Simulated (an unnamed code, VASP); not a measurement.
# Cross-check of InTe between VASP and the unnamed code

Wanted: the spread between two codes on one cell, functional and k mesh. The cell is taken from a series of runs on this material, whose earlier steps may have relaxed, scaled, displaced or heated it; both programs get it as it stands.

Calculated with the unnamed code; plane waves, with VASP 6.6.1 beside it; PBE.

## (1) The structure

The cell holds 4 atoms: 2 In and 2 Te. Its edges and angles: a = 4.252 Å, b = 4.351 Å, c = 34.500 Å, α = 90.0°, β = 90.0°, γ = 119.3°. Vacuum lies along c.

As a file:

```xyz
4
Lattice="4.2517 0.0000 0.0000 -2.1259 3.7960 0.0000 0.0000 0.0000 34.5000" Properties=species:S:1:pos:R:3
In    0.0000    2.5445   12.4089
In    0.0000    2.5445    9.5911
Te    2.1259    1.2515   13.8268
Te    2.1259    1.2515    8.1732
```

## (2) VASP: zone-centre phonons, PBE

Second derivatives magnify differences that forces hide, and they need a tight electronic threshold.

Lines of VASP's logs that name or quote its potential files are left out.

File INCAR:

```
SYSTEM = InTe
PREC = Accurate
ENCUT = 500
EDIFF = 1E-08
NELM = 120
ISMEAR = 0
SIGMA = 0.01
LREAL = .FALSE.
ALGO = Normal
GGA = PE
NBANDS = 25
LORBIT = 11
LWAVE = .FALSE.
LCHARG = .FALSE.
ISIF = 2
IBRION = 8
LASPH = .TRUE.
GGA_COMPAT = .FALSE.
EFERMI = MIDGAP
NELMDL = -8
KPAR = 2
```

File POSCAR:

```
InTe
1.0
    4.2517421618      0.0000000000      0.0000000000
   -2.1258710809      3.7959966211      0.0000000000
    0.0000000000      0.0000000000     34.5000080000
In Te
2 2
Direct
    0.3351515521      0.6703031042      0.3596779491
    0.3351515521      0.6703031042      0.2780030624
    0.6648484479      0.3296968958      0.4007769543
    0.6648484479      0.3296968958      0.2369040572
```

File KPOINTS:

```
Automatic mesh
0
Gamma
9 9 1
0 0 0
```

The projector-augmented-wave data sets are In_d and Te (PBE family, release 64).

Command:

```console
mpirun -np 2 vasp_std
```

Numbers of over 12 decimals in the logs are rounded to 6 here.

What it wrote:

```text
[banner, memory and clock lines left out]
running    2 mpi-ranks, on    1 nodes
 distrk:  each k-point on    1 cores,    2 groups
 distr:  one band on    1 cores,    1 groups

 POSCAR found type information on POSCAR InTe
 POSCAR found :  2 types and       4 ions
 LDA part: xc-table for (Slater+PW92), standard interpolation
 POSCAR, INCAR and KPOINTS ok, starting setup
 FFT: planning ... GRIDC
 FFT: planning ... GRID_SOFT
 FFT: planning ... GRID
 WAVECAR not read
 entering main loop
       N       E                     dE             d eps       ncg     rms          rms(c)
DAV:   1     0.278518335973E+03    0.27852E+03   -0.13981E+04  1418   0.109E+03
DAV:   2     0.126755095609E+02   -0.26584E+03   -0.26220E+03  1508   0.272E+02
DAV:   3    -0.120021594904E+02   -0.24678E+02   -0.24586E+02  1632   0.109E+02
DAV:   4    -0.129162342071E+02   -0.91407E+00   -0.91365E+00  1636   0.252E+01
DAV:   5    -0.129412788582E+02   -0.25045E-01   -0.25044E-01  2009   0.377E+00
DAV:   6    -0.129420240762E+02   -0.74522E-03   -0.74521E-03  1932   0.526E-01
DAV:   7    -0.129420514371E+02   -0.27361E-04   -0.27361E-04  2011   0.958E-02
DAV:   8    -0.129420526213E+02   -0.11842E-05   -0.11839E-05  1884   0.179E-02    0.732E+00
DAV:   9    -0.127619469695E+02    0.18011E+00   -0.39595E-01  1610   0.776E+00    0.471E+00
DAV:  10    -0.127482450995E+02    0.13702E-01   -0.30363E-01  1863   0.400E+00    0.108E+00
DAV:  11    -0.127428725704E+02    0.53725E-02   -0.27257E-02  1712   0.184E+00    0.739E-01
DAV:  12    -0.127429956809E+02   -0.12311E-03   -0.34792E-03  1675   0.358E-01    0.296E-01
DAV:  13    -0.127431933271E+02   -0.19765E-03   -0.57419E-04  1666   0.159E-01    0.627E-02
DAV:  14    -0.127432714227E+02   -0.78096E-04   -0.15379E-04  1499   0.653E-02    0.374E-02
[...]
DAV:  24    -0.127435589672E+02   -0.46451E-06   -0.21782E-08  1201   0.444E-04    0.104E-04
DAV:  25    -0.127435598050E+02   -0.83787E-06   -0.83325E-09  1040   0.226E-04    0.713E-05
DAV:  26    -0.127435602938E+02   -0.48876E-06   -0.28604E-09  1059   0.228E-04    0.457E-05
DAV:  27    -0.127435605955E+02   -0.30165E-06   -0.17850E-09   981   0.157E-04    0.745E-05
DAV:  28    -0.127435606483E+02   -0.52802E-07    0.22909E-09  1129   0.709E-05    0.278E-05
DAV:  29    -0.127435606673E+02   -0.18998E-07    0.25660E-09   912   0.562E-05    0.128E-05
DAV:  30    -0.127435606804E+02   -0.13101E-07    0.25987E-09   923   0.445E-05    0.426E-06
DAV:  31    -0.127435606833E+02   -0.29604E-08    0.26269E-09   870   0.343E-05
   1 F= -.12743561E+02 E0= -.12743561E+02  d E =0.000000E+00
 Linear response reoptimize wavefunctions to high precision
DAV:   1    -0.127435606844E+02   -0.10978E-08    0.26346E-09   919   0.190E-05
DAV:   2    -0.127435606844E+02    0.29104E-10    0.26426E-09   759   0.123E-05
DAV:   3    -0.127435606844E+02    0.12733E-10    0.26380E-09   690   0.825E-06
 Linear response DOF=           6
 Linear response progress:
  Degree of freedom:   1/  6
       N       E                     dE             d eps       ncg     rms          rms(c)
RMM:   1    -0.231650081131E+00   -0.23165E+00   -0.12297E-01  2955   0.417E+00
RMM:   2    -0.234174434894E+00   -0.25244E-02   -0.15301E-02  3404   0.891E-01    0.923E-02
RMM:   3    -0.234213144900E+00   -0.38710E-04   -0.18511E-03  3703   0.287E-01    0.416E-02
RMM:   4    -0.234081728884E+00    0.13142E-03   -0.16967E-04  3865   0.997E-02    0.269E-02
RMM:   5    -0.234054747829E+00    0.26981E-04   -0.26792E-05  3816   0.364E-02    0.542E-03
RMM:   6    -0.234039346836E+00    0.15401E-04   -0.34713E-06  3977   0.142E-02    0.161E-03
RMM:   7    -0.234035980114E+00    0.33667E-05   -0.16315E-07  4008   0.505E-03    0.735E-04
RMM:   8    -0.234033691890E+00    0.22882E-05    0.68806E-08  3996   0.229E-03    0.217E-04
RMM:   9    -0.234033802207E+00   -0.11032E-06   -0.47110E-08  4285   0.102E-03    0.172E-04
RMM:  10    -0.234033832681E+00   -0.30475E-07    0.10150E-07  4207   0.531E-04    0.658E-05
RMM:  11    -0.234033847312E+00   -0.14630E-07    0.21316E-08  4160   0.296E-04    0.770E-05
RMM:  12    -0.234033844594E+00    0.27176E-08    0.14397E-07  4364   0.169E-04    0.824E-05
RMM:  13    -0.234033848771E+00   -0.41764E-08    0.58238E-08  4113   0.101E-04    0.915E-05
 first order change of Fermi-energy  -0.25575E-04
 force on displaced ion       1 direction 1 :  -4.185   0.001  -0.000
 Linear response progress:
  Degree of freedom:   2/  6
       N       E                     dE             d eps       ncg     rms          rms(c)
RMM:   1    -0.232060175246E+00   -0.23206E+00   -0.12697E-01  1806   0.413E+00
RMM:   2    -0.234521775722E+00   -0.24616E-02   -0.14990E-02  2063   0.882E-01    0.941E-02
RMM:   3    -0.234556872489E+00   -0.35097E-04   -0.18202E-03  2257   0.288E-01    0.433E-02
RMM:   4    -0.234428466590E+00    0.12841E-03   -0.17253E-04  2354   0.977E-02    0.276E-02
RMM:   5    -0.234400271966E+00    0.28195E-04   -0.31942E-05  2335   0.364E-02    0.581E-03
RMM:   6    -0.234386238861E+00    0.14033E-04   -0.87604E-06  2423   0.141E-02    0.177E-03
RMM:   7    -0.234384480630E+00    0.17582E-05   -0.34070E-06  2449   0.503E-03    0.112E-03
RMM:   8    -0.234381414435E+00    0.30662E-05   -0.14293E-06  2325   0.229E-03    0.283E-04
RMM:   9    -0.234381481171E+00   -0.66735E-07   -0.68989E-07  2570   0.985E-04    0.232E-04
RMM:  10    -0.234381344159E+00    0.13701E-06   -0.38215E-07  2632   0.495E-04    0.212E-04
RMM:  11    -0.234381302295E+00    0.41864E-07   -0.15514E-07  2382   0.266E-04    0.664E-05
RMM:  12    -0.234381342247E+00   -0.39952E-07   -0.10704E-07  2562   0.156E-04    0.384E-05
RMM:  13    -0.234381333935E+00    0.83120E-08   -0.45370E-08  2662   0.896E-05    0.406E-05
 first order change of Fermi-energy  -0.84809E-02
 force on displaced ion       1 direction 2 :   0.000  -4.157   0.131
 Linear response progress:
  Degree of freedom:   3/  6
       N       E                     dE             d eps       ncg     rms          rms(c)
RMM:   1    -0.248097355218E+00   -0.24810E+00   -0.12641E-01  1784   0.421E+00
RMM:   2    -0.250827211416E+00   -0.27299E-02   -0.22054E-02  2009   0.102E+00    0.124E-01
RMM:   3    -0.250614051444E+00    0.21316E-03   -0.25343E-03  2301   0.361E-01    0.583E-02
RMM:   4    -0.250379027309E+00    0.23502E-03   -0.31041E-04  2328   0.114E-01    0.367E-02
RMM:   5    -0.250226231606E+00    0.15280E-03   -0.68554E-05  2220   0.497E-02    0.929E-03
RMM:   6    -0.250209871994E+00    0.16360E-04   -0.17505E-05  2425   0.210E-02    0.569E-03
RMM:   7    -0.250214562238E+00   -0.46902E-05   -0.44950E-06  2378   0.794E-03    0.588E-03
RMM:   8    -0.250214201916E+00    0.36032E-06   -0.17818E-06  2495   0.312E-03    0.722E-03
RMM:   9    -0.250223880415E+00   -0.96785E-05    0.60415E-07  2281   0.253E-03    0.548E-03
RMM:  10    -0.250223870001E+00    0.10415E-07   -0.76772E-07  2421   0.116E-03    0.524E-03
RMM:  11    -0.250224107445E+00   -0.23744E-06    0.20728E-07  2264   0.549E-04    0.514E-03
RMM:  12    -0.250225144204E+00   -0.10368E-05   -0.20388E-07  2113   0.671E-04    0.418E-03
RMM:  13    -0.250225496572E+00   -0.35237E-06   -0.54395E-09  2390   0.242E-04    0.399E-03
RMM:  14    -0.250226556964E+00   -0.10604E-05   -0.53644E-08  2123   0.444E-04    0.270E-03
[...]
RMM:  20    -0.250228314806E+00   -0.20116E-06   -0.28049E-08  2357   0.574E-05    0.614E-04
RMM:  21    -0.250228478645E+00   -0.16384E-06    0.69499E-09  2219   0.403E-05    0.435E-04
RMM:  22    -0.250228627791E+00   -0.14915E-06    0.89776E-09  2227   0.365E-05    0.276E-04
RMM:  23    -0.250228700722E+00   -0.72931E-07    0.51183E-09  2334   0.286E-05    0.185E-04
RMM:  24    -0.250228759535E+00   -0.58813E-07   -0.12231E-08  2280   0.252E-05    0.108E-04
RMM:  25    -0.250228812782E+00   -0.53247E-07   -0.15371E-09  2325   0.240E-05    0.424E-05
RMM:  26    -0.250228832254E+00   -0.19473E-07   -0.17525E-08  2402   0.173E-05    0.183E-05
RMM:  27    -0.250228840675E+00   -0.84208E-08   -0.98777E-09  2401   0.134E-05    0.835E-06
 first order change of Fermi-energy   0.27007E+00
 force on displaced ion       1 direction 3 :   0.000   0.130  -9.971
 Linear response progress:
  Degree of freedom:   4/  6
       N       E                     dE             d eps       ncg     rms          rms(c)
RMM:   1    -0.467719621657E-01   -0.46772E-01    0.54237E-02  3941   0.102E+00
RMM:   2    -0.449706879982E-01    0.18013E-02    0.68650E-04  3394   0.408E-01    0.941E-02
RMM:   3    -0.455770667053E-01   -0.60638E-03   -0.12580E-03  3895   0.151E-01    0.415E-02
RMM:   4    -0.456820053492E-01   -0.10494E-03   -0.10065E-04  3842   0.553E-02    0.267E-02
RMM:   5    -0.457411456571E-01   -0.59140E-04   -0.11390E-05  3796   0.211E-02    0.761E-03
RMM:   6    -0.457477311320E-01   -0.65855E-05   -0.19242E-06  3813   0.760E-03    0.322E-03
RMM:   7    -0.457441444842E-01    0.35866E-05   -0.28796E-07  3705   0.321E-03    0.610E-04
RMM:   8    -0.457452917968E-01   -0.11473E-05   -0.34992E-08  3975   0.100E-03    0.531E-04
RMM:   9    -0.457452779279E-01    0.13869E-07    0.10703E-07  4331   0.352E-04    0.658E-04
RMM:  10    -0.457456419983E-01   -0.36407E-06   -0.16353E-07  3609   0.206E-04    0.504E-04
RMM:  11    -0.457456293843E-01    0.12614E-07    0.13642E-07  3193   0.121E-04    0.305E-04
RMM:  12    -0.457456281194E-01    0.12650E-08   -0.66541E-08  4095   0.556E-05    0.277E-04
 first order change of Fermi-energy  -0.14939E-03
 force on displaced ion       3 direction 1 :  -4.254  -0.003   0.001
 Linear response progress:
  Degree of freedom:   5/  6
       N       E                     dE             d eps       ncg     rms          rms(c)
RMM:   1    -0.472632285724E-01   -0.47263E-01    0.55961E-02  2366   0.104E+00
RMM:   2    -0.453627722126E-01    0.19005E-02    0.57709E-04  2077   0.415E-01    0.973E-02
RMM:   3    -0.459864734499E-01   -0.62370E-03   -0.13011E-03  2398   0.152E-01    0.435E-02
RMM:   4    -0.460958665824E-01   -0.10939E-03   -0.10974E-04  2346   0.571E-02    0.263E-02
RMM:   5    -0.461602163377E-01   -0.64350E-04   -0.14112E-05  2304   0.232E-02    0.635E-03
RMM:   6    -0.461584484436E-01    0.17679E-05   -0.19217E-06  2336   0.745E-03    0.342E-03
RMM:   7    -0.461541333450E-01    0.43151E-05   -0.31472E-07  2270   0.327E-03    0.513E-04
RMM:   8    -0.461559719260E-01   -0.18386E-05   -0.54163E-08  2448   0.106E-03    0.659E-04
RMM:   9    -0.461560861080E-01   -0.11418E-06    0.17877E-07  2548   0.383E-04    0.577E-04
RMM:  10    -0.461558853013E-01    0.20081E-06    0.16444E-07  2066   0.252E-04    0.141E-04
RMM:  11    -0.461560974073E-01   -0.21211E-06   -0.39734E-08  2300   0.102E-04    0.638E-05
RMM:  12    -0.461560953572E-01    0.20501E-08   -0.41253E-08  2462   0.451E-05    0.317E-05
 first order change of Fermi-energy   0.85540E-02
 force on displaced ion       3 direction 2 :  -0.000  -4.231   0.123
 Linear response progress:
  Degree of freedom:   6/  6
       N       E                     dE             d eps       ncg     rms          rms(c)
RMM:   1    -0.721043103099E-01   -0.72104E-01    0.65410E-02  2367   0.106E+00
RMM:   2    -0.706859347078E-01    0.14184E-02    0.10843E-05  1997   0.418E-01    0.996E-02
RMM:   3    -0.708460483429E-01   -0.16011E-03   -0.10494E-03  2263   0.184E-01    0.509E-02
RMM:   4    -0.708158905300E-01    0.30158E-04   -0.12788E-04  2396   0.571E-02    0.358E-02
RMM:   5    -0.707540437404E-01    0.61847E-04   -0.63546E-05  2310   0.359E-02    0.845E-03
RMM:   6    -0.707468118333E-01    0.72319E-05   -0.82098E-06  2353   0.120E-02    0.865E-03
RMM:   7    -0.707458853288E-01    0.92650E-06   -0.16969E-06  2390   0.357E-03    0.861E-03
RMM:   8    -0.707483423616E-01   -0.24570E-05   -0.47958E-07  2126   0.173E-03    0.839E-03
 first order change of Fermi-energy  -0.43497E+00
 force on displaced ion       3 direction 3 :   0.000   0.114  -5.121
 Linear response finished
```

[end of part 1 of 2]

[Lines on the potential files, build, host, timing and source positions are cut from VASP's logs without a mark.]

[Logs are printed without paths, hosts, clocks, repeated set-up lines and the standing remarks that a program may print on its own settings, such as how far it seeks lower states.]

[Hosts, paths, dates, database ids (printed as entryN), source tags and the programs' standing remarks are cut or masked in the printed files.]

[VASP runs that did not converge can be left out without a line of their own.]
